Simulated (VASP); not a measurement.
MoS$_{2}$ (space group R3m): the band gap from VASP (plane waves, PAW) at several levels of theory. Gaps are without spin-orbit coupling. Each level names its cell: its own relaxed one, PBE's, or the starting one. A gap is the smallest over the k-mesh and a band path; hybrids may have named points in place of the path, and GW has the mesh alone. Without a dispersion term in the relaxation, distances and binding between the weakly bound layers, chains or molecules are unreliable, and so is what depends on them. mBJ is a potential without an energy functional, so only the levels count. The PBE cell, relaxed without a dispersion term, holds the layers clearly further apart than the PBEsol cell. That changes the indirect gap too, so the difference between the two rows isn't due to the level of theory alone.

| level | band gap (eV) |
|---|---|
| PBEsol (own cell) | 0.97 |
| mBJ (TB09) (PBE cell) | 1.35 |

The cell of the PBEsol (own cell) run:

```cif
data_Mo3S6
_chemical_formula_sum 'Mo3 S6'
_space_group_name_H-M_alt 'R3m :H'
_space_group_IT_number 160
_space_group_name_Hall 'R 3 -2"'
_cell_length_a 3.14173
_cell_length_b 3.14173
_cell_length_c 18.71813
_cell_angle_alpha 90.000
_cell_angle_beta 90.000
_cell_angle_gamma 120.000
loop_
_atom_site_label
_atom_site_type_symbol
_atom_site_symmetry_multiplicity
_atom_site_Wyckoff_symbol
_atom_site_fract_x
_atom_site_fract_y
_atom_site_fract_z
_atom_site_occupancy
Mo1 Mo 3 a 0.00000 0.00000 0.99978 1
S1 S 3 a 0.00000 0.00000 0.41636 1
S2 S 3 a 0.00000 0.00000 0.24988 1
```
(The calculation used a cell of 3 atoms; values per cell refer to that cell.)

Only levels that ran to the end are used. Left out are those held back, those with too coarse a band path, GW runs whose mesh misses a band edge, hybrids' fits of cells that aren't cubic and levels without matching references; a question may draw on a part of the rest.

The structure comes from a computed database's MoS2 entry (R3m); how it stands against other phases isn't given here.
